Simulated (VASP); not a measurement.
GaSb (zinc blende) is relaxed at rising pressure, each step from the one before. Symmetry mostly holds the structure type, and other phases were not tried. The mesh and smearing change after the first point, which can leave a small step in the series.

Data:

```
CELL_PARAMETERS angstrom
      0.00000     3.10612     3.10612
      3.10612     0.00000     3.10612
      3.10612     3.10612     0.00000
ATOMIC_POSITIONS crystal
  Ga 0.00000 0.00000 0.00000
  Sb 0.25000 0.25000 0.25000
```

All values below come from PBE GGA, VASP's PBE PAW potentials (set 64) (plane waves; VASP). Settings: 500 eV cut-off, Γ-centred meshes as listed, first-order Methfessel-Paxton smearing of 0.10 eV at 0 GPa and Gaussian smearing of 0.05 eV at all other pressures, potentials Ga_d Sb.

| P (GPa) | V (Å³/atom) | H − H(0) (eV/atom) | space group | k-mesh |
|---|---|---|---|---|
| 0 | 29.97 | 0.000 | F-43m | 10×10×10 |
| 5 | 27.44 | 0.896 | F-43m | 8×8×8 |
| 10 | 25.74 | 1.724 | F-43m | 8×8×8 |
| 20 | ? | ? | F-43m | 8×8×8 |
| 30 | ? | ? | F-43m | 8×8×8 |
| 45 | 20.20 | 6.628 | F-43m | 8×8×8 |

Question: Complete the blanks.

Answer: 
- 30, V (Å³/atom): 21.87
- 30, H − H(0) (eV/atom): 4.664
- 20, V (Å³/atom): 23.44
- 20, H − H(0) (eV/atom): 3.253

Pressures at which the relaxation failed are left out.

The compound is GaSb in the zinc blende structure.
